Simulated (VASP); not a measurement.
**Ag (space group P6_3/mmc): computed properties**

Computed with r2SCAN meta-GGA, VASP's PBE PAW potentials (set 64) (plane waves; VASP).

```
Property                                                                                Value
----------------------------------  ---------------------------------------------------------
space group                                                                    P6_3/mmc (194)
cell                                a = b = 2.889 Å, c = 4.780 Å, α = β = 90.00°, γ = 120.00°
volume per atom                                                                 17.27 Å³/atom
band gap (over mesh and band path)                   none (metal, semimetal or under 0.01 eV)
band gap with spin-orbit coupling                                             none (metallic)
density                                                                           10.37 g/cm³
```

Silver is ordinarily fcc; this hcp phase of Ag has the hexagonal space group P6₃/mmc (No. 194), the hcp (Mg type) structure, Pearson symbol hP2. Lattice parameters: a = b = 2.8888 Å, c = 4.7801 Å, α = β = 90.00°, γ = 120.00°. Ag on 2c sees 12 Ag at 2.889–2.914 Å (anticuboctahedral). (Neighbours: up to the widest gap in distance over summed covalent radii, below 1.35, at either atom.)

The structure comes from a computed database's Ag entry (P6_3/mmc); how it stands against other phases isn't given here. It was relaxed first. Symmetry was kept, so distortions that lower it aren't found.
